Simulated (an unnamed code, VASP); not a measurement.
# Cross-check of AlInP2 between VASP and the unnamed code

Aim: how closely do two programs agree when they are given the same cell, functional and k mesh? Of the first pair: The structure shown is the start of the unnamed-code relaxation below; VASP solves that cell, so the two are compared at the walk's first step.

Program: the unnamed code. Level of theory: plane waves, with VASP 6.6.1 beside it; LDA. Results are calculated unless marked as measured.

### Step 1. Set-up

The cell holds 16 atoms: 4 Al, 8 P and 4 In. Its edges and angles: a = 3.854 Å, b = 3.854 Å, c = 23.526 Å, α = 90.0°, β = 90.0°, γ = 90.0°. It derives from AlP and InP. As first built, before any earlier steps moved the atoms or strained the cell (in the runner's words): kind superlattice; a AlP; b InP; planes_each 8; in_plane_lattice_ang 5.451; series ['offset AlP InP', 5.451, 'in-plane lattice (Å)']. The structure's axis is c.

Structure file:

```cif
data_structure
_symmetry_space_group_name_H-M 'P 1'
_symmetry_Int_Tables_number 1
_cell_length_a 3.8544
_cell_length_b 3.8544
_cell_length_c 23.5260
_cell_angle_alpha 90.000
_cell_angle_beta 90.000
_cell_angle_gamma 90.000
_cell_volume 349.52
loop_
_atom_site_label
_atom_site_type_symbol
_atom_site_fract_x
_atom_site_fract_y
_atom_site_fract_z
_atom_site_occupancy
Al1 Al 0.00000 0.00000 0.00000 1
Al2 Al 0.50000 0.50000 0.11585 1
Al3 Al 0.00000 0.00000 0.23170 1
Al4 Al 0.50000 0.50000 0.34755 1
P5 P 0.50000 0.00000 0.05793 1
P6 P 0.00000 0.50000 0.17378 1
P7 P 0.50000 0.00000 0.28963 1
P8 P 0.00000 0.50000 0.40548 1
P9 P 0.50000 0.00000 0.53048 1
P10 P 0.00000 0.50000 0.66463 1
P11 P 0.50000 0.00000 0.79878 1
P12 P 0.00000 0.50000 0.93293 1
In13 In 0.00000 0.00000 0.46340 1
In14 In 0.50000 0.50000 0.59755 1
In15 In 0.00000 0.00000 0.73170 1
In16 In 0.50000 0.50000 0.86585 1
```

### Step 2. The unnamed code: relaxation, LDA

The unnamed code runs on its default PAW (the set named soft_2) files.

The two programs are compared at the cell with which this relaxation starts, whose forces are those of its first step.

Contents of input.yaml:

```yaml
crystal:
  lattice:
    - [3.8544390642, 0.0, 0.0]
    - [0.0, 3.8544390642, 0.0]
    - [0.0, 0.0, 23.526]
  atoms:
    - { symbol: Al, position: [0.0, 0.0, 0.0] }
    - { symbol: P, position: [0.5, 0.0, 0.0579252742] }
    - { symbol: Al, position: [0.5, 0.5, 0.1158505483] }
    - { symbol: P, position: [0.0, 0.5, 0.1737758225] }
    - { symbol: Al, position: [0.0, 0.0, 0.2317010967] }
    - { symbol: P, position: [0.5, 0.0, 0.2896263708] }
    - { symbol: Al, position: [0.5, 0.5, 0.347551645] }
    - { symbol: P, position: [0.0, 0.5, 0.4054769192] }
    - { symbol: In, position: [0.0, 0.0, 0.4634021933] }
    - { symbol: P, position: [0.5, 0.0, 0.5304769192] }
    - { symbol: In, position: [0.5, 0.5, 0.597551645] }
    - { symbol: P, position: [0.0, 0.5, 0.6646263708] }
    - { symbol: In, position: [0.0, 0.0, 0.7317010967] }
    - { symbol: P, position: [0.5, 0.0, 0.7987758225] }
    - { symbol: In, position: [0.5, 0.5, 0.8658505483] }
    - { symbol: P, position: [0.0, 0.5, 0.9329252742] }
kpoints:
  mp_grid: { grid: [6, 6, 1] }
scf:
  occupations: { method: fermi_dirac, width: 0.02 }
  n_extra_bands: 16
hamiltonian:
  xc: lda
  pseudopotentials: { kind: paw }
output:
  forces: true
relax:
  f_tol: 0.03
  max_steps: 40
  cell: { fix: [a, b, angles] }
```

Run with:

```sh
> dft run input.yaml --threads 3 --pin off --max-ram 8192MiB --backend cpu --events-out ev --progress --plain --runs-dir out
```

Numbers of over 12 decimals in the logs are rounded to 6 here.

The log of the run:

```text
scf.n_extra_bands = 16 over 52 filled bands (N_el = 104.0): the run solves 68 bands
Engine: dft, x86_64-unknown-linux-gnu
Pseudopotentials: kind: paw
Pseudopotential: Al, paw, valence charge 3, recommended cutoff 420 eV (normal), Al.paw
Pseudopotential: P, paw, valence charge 5, recommended cutoff 420 eV (normal), P.paw
Pseudopotential: In, paw, valence charge 13, recommended cutoff 420 eV (normal), In.paw
Functional definition: SPW92
  exchange = slater_x
  correlation = pw_c
Crystal: 16 atoms, lattice volume = 349.519 Å³
Basis set: ecut = 420 eV, 6879 PW (Γ)
Bands: 68, of which v1, the nominal top of the filled ones, is band 52 counted from 1 (51 counted from 0)
Symmetry: 4 space group operations
Space group: Pmm2 (ITA 25), of the structure as read, at distance tolerance 7.0e-5 Å
k-points: 16 of 36
Non-local potential: Al, projectors of the file, l = 0: 2, l = 1: 2, l = 2: 1
Non-local potential: P, projectors of the file, l = 0: 2, l = 1: 2, l = 2: 2
Non-local potential: In, projectors of the file, l = 0: 2, l = 1: 2, l = 2: 2, l = 3: 2
PAW form: soft (Blöchl's): semilocal exchange-correlation on the pseudo side does not see the compensation charge
PAW frozen core: Al, regenerated for the run's functional, and the local potential with it (the file was generated under x = pbe(κ = 0.804, μ = 0.219515), c = pbe(β = 0.066725))
PAW frozen core: P, regenerated for the run's functional, and the local potential with it (the file was generated under x = pbe(κ = 0.804, μ = 0.219515), c = pbe(β = 0.066725))
PAW frozen core: In, regenerated for the run's functional, and the local potential with it (the file was generated under x = pbe(κ = 0.804, μ = 0.219515), c = pbe(β = 0.066725))
PAW one-centre angular grid: Al, 110 points (default); XC on 64 Gauss nodes
PAW one-centre angular grid: P, 110 points (default); XC on 64 Gauss nodes
PAW one-centre angular grid: In, 590 points (default); XC on 64 Gauss nodes
Initial density: superposition of atomic densities (neutral atoms: chi_scale 0, normalization atom), corrected by the library's trained network
Initial wavefunctions: pseudopotential atomic-orbital guess
Functional: x = slater, c = lda
SCF iter   1: F=—  HF=-29693.452491 eV  |F-HF|=—  |Δ(HF+E_count)|=         —  Δρ=6.39e-3  dr2=2.14e-1  ethr=1.77e-3  ⟨swp⟩=9.4  Hψ=5524  notcnv=0  defer=21
preconditioner: auto → Resta (q_TF=auto, 2.229 Å⁻¹)  ε∞=3.9  [insulator: Δε(μ)=0.714 eV  Ē_g=11.817 eV  σ=0.020 eV  W_gap=1.00  n_scr=60 (ndim 8)  ℏωp=20.3 eV  f_vac=0.000  D(μ)=0.00/eV (n_scr^D=0)  ε∞_Penn≈3.9]
SCF iter   2: F=—  HF=-29693.416973 eV  |F-HF|=—  |Δ(HF+E_count)|=   3.55e-2  Δρ=3.23e-3  dr2=4.62e-2  ethr=2.06e-4  ⟨swp⟩=2.2  Hψ=1615  notcnv=0  defer=132
SCF iter   3: F=—  HF=-29693.405539 eV  |F-HF|=—  |Δ(HF+E_count)|=   1.14e-2  Δρ=4.89e-4  dr2=1.52e-3  ethr=4.44e-5  ⟨swp⟩=2.9  Hψ=1711  notcnv=0  defer=138
SCF iter   4: F=—  HF=-29693.405349 eV  |F-HF|=—  |Δ(HF+E_count)|=   1.90e-4  Δρ=1.25e-4  dr2=8.35e-5  ethr=1.46e-6  ⟨swp⟩=2.5  Hψ=1548  notcnv=0  defer=138
SCF iter   5: F=—  HF=-29693.405124 eV  |F-HF|=—  |Δ(HF+E_count)|=   2.26e-4  Δρ=3.71e-5  dr2=7.43e-6  ethr=8.03e-8  ⟨swp⟩=2.4  Hψ=1763  notcnv=0  defer=138
SCF iter   6: F=—  HF=-29693.405125 eV  |F-HF|=—  |Δ(HF+E_count)|=   1.13e-6  Δρ=7.70e-6  dr2=5.22e-7  ethr=7.14e-9  ⟨swp⟩=2.2  Hψ=1298  notcnv=0  defer=138
SCF iter   7: F=-29693.405125 eV  HF=-29693.405125 eV  |F-HF|=2.56e-8  |Δ(HF+E_count)|=   2.34e-8  Δρ=1.79e-6  dr2=3.64e-8  ethr=9.62e-11  ⟨swp⟩=5.7  Hψ=3631  notcnv=0
SCF 1 converged in 7 iterations: F = -29693.405125 eV  dr2 = 3.64e-8
  greatest PAW one-centre occupation: 0.981 electrons in one spin orbital (limit 2), on the In atom at site 10 (counted from 0), in its partial waves of l = 2
relax step   1: F+E_penalty+E_count = -29693.40512464 eV  Δ(F+E_penalty+E_count) = +0.000e0 eV  max|allowed force component| = 1.863e0 eV/Å  Δτ_max = 0.0000 Å  P = +1.885 GPa  Ω = 349.519 Å³  fix = [a, b, alpha, beta, gamma]  reactions: a +3.044, b +4.023 GPa  (7 SCF iters, dr2 threshold 1.00e-7 eV, accepted)
[...]
relax step   4: F+E_penalty+E_count = -29693.82019857 eV  Δ(F+E_penalty+E_count) = -1.117e-4 eV  max|allowed force component| = 2.024e-3 eV/Å  Δτ_max = 0.0020 Å  P = +2.565 GPa  Ω = 345.648 Å³  energy of the carried Pulay correction = +1.066e-3 eV  fix = [a, b, alpha, beta, gamma]  reactions: a +3.845, b +3.847 GPa  (6 SCF iters, dr2 threshold 7.65e-8 eV, accepted)
[...]
relax step   5: F+E_penalty+E_count = -29693.81922933 eV  Δ(F+E_penalty+E_count) = +9.692e-4 eV  max|allowed force component| = 2.027e-3 eV/Å  Δτ_max = 0.0000 Å  P = +2.562 GPa  Ω = 345.648 Å³  fix = [a, b, alpha, beta, gamma]  reactions: a +3.843, b +3.845 GPa  stress off target by 2.35e-3 GPa on what of the cell is left free  SCF on the basis re-selected at this cell (its energy is not comparable with the rows above)  (8 SCF iters)
basis re-selected at this cell: Δ(F+E_penalty+E_count) = +9.692e-4 eV, ΔP = -0.003 GPa vs the last step (what re-selecting the basis moved, of the pressure what is left beyond the Pulay correction that the steps carried, after the strain that the cell walked since its last selection, with what the two solves' SCF thresholds leave and, on support functions, any second-order correction that the steps lacked; it is no m [...]
SCF converged after 8 iterations
Free energy (F): -29693.819229 eV
Harris-Foulkes:  -29693.819229 eV  (|F-HF|=3.64e-12)
Internal energy: -29693.819229 eV  (E = F + TS)
E sigma→0 (E₀):  -29693.819229 eV
Fermi energy:    7.328980 eV
--- Per-component energies (eV) ---
  E_band       = -183.655790
  E_kinetic    = 1646.291110
  E_local      = -12449.013098  (includes V_loc(G=0)·N_el)
  E_nonlocal   = 1811.201394
  E_hartree    = 5562.643393
  E_xc         = -1505.911638
  E_vxc        = -1015.085056  (∫ρ·V_xc dr)
  E_paw        = -22160.180755  (= ΣΔE_a)
  E_vpaw       = -1302.337041  (= ΣTr[D̂ρ^β])
  E_aug_tail   = 0.000113  (compensation charges beyond the density's cutoff)
  E_ewald      = -2601.149573
  E_core_change = 2.299824  (= ΣΔE_core)
  E_smearing   = -0.000000  (= −TS)
  E_closure    = 0.000000  (closes the sum)
  Σ components = -29693.819229   (vs F -29693.819229, Δ=0.00e0)
--- Forces (eV/Å), atoms counted from 1 ---
  atom   1  Al    -0.00000000     0.00000000     0.00032235
  atom   2  P      0.00000000     0.00000000    -0.00096198
  atom   3  Al    -0.00000000     0.00000000     0.00152680
  atom   4  P      0.00000000     0.00000000    -0.00033207
  atom   5  Al     0.00000000     0.00000000    -0.00092347
  atom   6  P     -0.00000000     0.00000000     0.00108840
  atom   7  Al     0.00000000     0.00000000    -0.00041970
  atom   8  P     -0.00000000     0.00000000     0.00081809
  atom   9  In     0.00000000     0.00000000    -0.00063715
  atom  10  P     -0.00000000     0.00000000     0.00080681
  atom  11  In     0.00000000     0.00000000    -0.00030298
  atom  12  P      0.00000000     0.00000000    -0.00028388
  atom  13  In    -0.00000000     0.00000000     0.00102782
  atom  14  P      0.00000000     0.00000000    -0.00147500
  atom  15  In    -0.00000000     0.00000000     0.00178299
  atom  16  P      0.00000000     0.00000000    -0.00202662
  max |Σ_I F_I| component: 1.04e-5 eV/Å
--- Stress (GPa, compression-positive) ---
        3.843041       0.000000      -0.000000
        0.000000       3.845217       0.000000
       -0.000000       0.000000      -0.002347
  P = ⅓ Tr σ = 2.5620 GPa (25.620 kbar)
--- Relaxed structure (4 steps of the walk, 4 accepted, 1 SCFs on fresh bases) ---
  F+E_penalty+E_count = -29693.81922933 eV   max|allowed force component| = 2.027e-3 eV/Å   (the final SCF, on the basis selected at the relaxed cell)
  cell:  # Å, volume = 345.6485 Å³
    - [3.8544390642, 0, 0]
    - [0, 3.8544390642, 0]
    - [0, 0, 23.265495]
  atoms:
    - { symbol: Al, position: [-5.4373815603818356e-18, 0, -0.00534935] }
    - { symbol: P, position: [0.5, 0, 0.052857] }
    - { symbol: Al, position: [0.5, 0.5, 0.111032] }
    - { symbol: P, position: [-4.64956957370464e-18, 0.5, 0.169202] }
    - { symbol: Al, position: [-4.4042293849094636e-18, 0, 0.227368] }
    - { symbol: P, position: [0.5, 0, 0.285546] }
    - { symbol: Al, position: [0.5, 0.5, 0.343753] }
    - { symbol: P, position: [-4.609308462479307e-18, 0.5, 0.400942] }
    - { symbol: In, position: [5.209807269392585e-18, 0, 0.468528] }
    - { symbol: P, position: [0.5, 0, 0.535364] }
    - { symbol: In, position: [0.5, 0.5, 0.602277] }
    - { symbol: P, position: [4.649845161118803e-18, 0.5, 0.669201] }
    - { symbol: In, position: [4.4941090430581075e-18, 0, 0.736122] }
    - { symbol: P, position: [0.5, 0, 0.803039] }
    - { symbol: In, position: [0.5, 0.5, 0.869873] }
    - { symbol: P, position: [4.613512938752194e-18, 0.5, 0.937464] }
```

Run time: 55 s. Hardware: 3 threads of Intel Xeon at 2.80GHz (Skylake/Cascade Lake), shared host; peak memory 0.86 GiB.

Reading the cycles: dr2 is the Hartree energy of the density residual (eV), the measure of convergence; HF is the Harris–Foulkes estimate of the energy, which meets the free energy F at convergence.

(Part 1 of 2 ends here.)

[Lines on the potential files, build, host, timing and source positions are cut from VASP's logs without a mark.]

[Logs are printed without paths, hosts, clocks, repeated set-up lines and the standing remarks that a program may print on its own settings, such as how far it seeks lower states.]

[Hosts, paths, dates, database ids (printed as entryN), source tags and the programs' standing remarks are cut or masked in the printed files.]

[VASP runs that did not converge can be left out without a line of their own.]
